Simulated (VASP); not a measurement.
Level of theory: PBE GGA, VASP's PBE PAW potentials (set 64) (plane waves; VASP 6.6.1).

VASP input:

**KPOINTS**
```
Automatic
0
gamma
 18 18 10
0 0 0
```

### INCAR
```
SYSTEM=Be
PREC=Accurate; ENCUT=480; LREAL=.FALSE.
LASPH=.TRUE.
EDIFF=1E-7; NELM=100; ALGO=Normal
ISMEAR=1; SIGMA=0.1
GGA=PE
ISIF=2
LWAVE=.FALSE.; LCHARG=.FALSE.
```

### POSCAR
```
Be
1
    1.1333528340    -1.9630245221     0.0000000000
    1.1333528340     1.9630245221     0.0000000000
    0.0000000000     0.0000000000     3.5574884883
Be
2
Direct
  0.3333330000   0.6666670000   0.2500000000
  0.6666670000   0.3333330000   0.7500000000
```

POTCAR, in this order: Be (PBE.64 set). Program: vasp_std.

Output of the run:

### OSZICAR
```
       N       E                     dE             d eps       ncg     rms          rms(c)
DAV:   1    -0.289471232251E+01   -0.28947E+01   -0.16985E+03  2700   0.512E+02
DAV:   2    -0.756616637638E+01   -0.46715E+01   -0.45613E+01  4110   0.599E+01
DAV:   3    -0.759399009994E+01   -0.27824E-01   -0.27826E-01  3468   0.431E+00
DAV:   4    -0.759402017463E+01   -0.30075E-04   -0.30075E-04  3942   0.128E-01
DAV:   5    -0.759402018297E+01   -0.83457E-08   -0.90474E-08  3420   0.143E-03    0.122E+00
DAV:   6    -0.754785411551E+01    0.46166E-01   -0.61853E-03  3048   0.116E+00    0.746E-01
DAV:   7    -0.752941648020E+01    0.18438E-01   -0.68208E-03  3042   0.121E+00    0.277E-02
DAV:   8    -0.752939517182E+01    0.21308E-04   -0.13559E-05  3840   0.444E-02    0.942E-03
DAV:   9    -0.752939412956E+01    0.10423E-05   -0.27660E-06  3318   0.208E-02    0.948E-04
DAV:  10    -0.752939398027E+01    0.14929E-06   -0.52968E-09  3192   0.820E-04    0.280E-04
DAV:  11    -0.752939385092E+01    0.12935E-06   -0.31126E-09  1740   0.749E-04    0.692E-06
DAV:  12    -0.752939384689E+01    0.40255E-08   -0.14164E-10  1764   0.146E-04
   1 F= -.75293938E+01 E0= -.75293532E+01  d E =-.121914E-03
```

OUTCAR:
```
------------------------ aborting loop because EDIFF is reached ----------------------------------------
  FORCE on cell =-STRESS in cart. coord.  units (eV):
  Direction    XX          YY          ZZ          XY          YZ          ZX
  --------------------------------------------------------------------------------------
  Total       -0.0888570     -0.0888570      0.1878471      0.0000000     -0.0000000      0.0000000
  in kB       -8.9936937     -8.9936921     19.0130041      0.0000000     -0.0000000      0.0000000
  external PRESSURE =       0.3418728 kB  Pullay stress =       0.0000000 kB
  volume of cell :       15.83
      direct lattice vectors                 reciprocal lattice vectors
     1.133352834 -1.963024522  0.000000000     0.441168880 -0.254708993  0.000000000
     1.133352834  1.963024522  0.000000000     0.441168880  0.254708993  0.000000000
     0.000000000  0.000000000  3.557488488     0.000000000  0.000000000  0.281097185
 POSITION                                       TOTAL-FORCE (eV/Angst)
 -----------------------------------------------------------------------------------
      1.13335      0.65434      0.88937        -0.000000     -0.000000      0.000000
      1.13335     -0.65434      2.66812         0.000000      0.000000      0.000000
 -----------------------------------------------------------------------------------
    total drift:                                0.000000     -0.000003      0.000005
  FREE ENERGIE OF THE ION-ELECTRON SYSTEM (eV)
  ---------------------------------------------------
  free  energy   TOTEN  =        -7.5293938469 eV

  energy  without entropy=       -7.5292719325  energy(sigma->0) =       -7.52935321
```
(Selected blocks of OUTCAR.)

The crystal is Be in the hcp structure. Its cell is not fully relaxed at these settings: the pressure is near zero, but stresses of about -9 kB in the plane and 19 kB along c remain.
